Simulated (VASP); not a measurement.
These are r2SCAN meta-GGA, VASP's PBE PAW potentials (set 64) (plane waves; VASP 6.6.1) values and carry that method's errors.

VASP ran on this input.

POSCAR:
```
GdS
1
    0.0000000000     2.7858417239     2.7858417239
    2.7858417239     0.0000000000     2.7858417239
    2.7858417239     2.7858417239     0.0000000000
Gd S
1 1
Direct
  0.0000000000   0.0000000000   0.0000000000
  0.5000000000   0.5000000000   0.5000000000
```

KPOINTS:
```
kpoints
0
G
10 10 10
```

INCAR:
```
ISMEAR = 1   # Methfessel-Paxton
ISIF = 3   # ions, shape and volume
NELM = 100   # most electronic steps
ALGO = Normal
EDIFF = 1E-7   # SCF stop (eV)
LWAVE = F
SIGMA = 0.1
LMAXMIX = 6
IBRION = 2
SYSTEM = GdS
LREAL = F
PREC = Accurate
LCHARG = F
METAGGA = R2SCAN
EDIFFG = -0.01   # ionic stop
LASPH = T
LMIXTAU = T
PSTRESS = 200   # kbar
ENCUT = 480   # plane-wave cut-off (eV)
NSW = 40
```

POTCAR, in this order: Gd_3 S (PBE.64 set). Program: vasp_std.

The 4f electrons are frozen in the core of the lanthanide potential, so 4f levels, which can set the real gap, and their magnetism are missing. Energy and stress use the plane-wave basis of the starting cell.

### Question
Predict the energy per atom (σ→0), volume per atom, band gap (on the k-mesh).

### Answer

- energy per atom (σ→0) = -21.451 eV/atom
- band gap (on the k-mesh) = none (metal, semimetal or under 0.01 eV)
- volume per atom = 18.71 Å^3/atom

**OSZICAR**
```
...
DAV:   5    -0.429017429552E+02   -0.77556E-06   -0.81361E-06  1261   0.313E-02    0.103E-02
DAV:   6    -0.429017445095E+02   -0.15543E-05   -0.84367E-06  1205   0.331E-02    0.340E-03
DAV:   7    -0.429017457332E+02   -0.12237E-05   -0.11870E-06  1143   0.117E-02    0.200E-03
DAV:   8    -0.429017455529E+02    0.18027E-06   -0.32796E-08   676   0.205E-03    0.976E-04
DAV:   9    -0.429017454227E+02    0.13023E-06   -0.43903E-08   601   0.222E-03    0.165E-04
DAV:  10    -0.429017452467E+02    0.17602E-06   -0.90948E-09   583   0.120E-03    0.746E-05
DAV:  11    -0.429017452884E+02   -0.41686E-07   -0.94565E-10   571   0.277E-04
   5 F= -.38229519E+02 E0= -.38229242E+02  d E =-.406054E+00
```

The structure comes from a computed database's GdS entry (Fm-3m); how it stands against other phases isn't given here. This run relaxes it under an external pressure of 20 GPa. Symmetry was kept, so distortions that lower it aren't found. The electron count is odd and the run is not spin-polarised, which forces a metal.
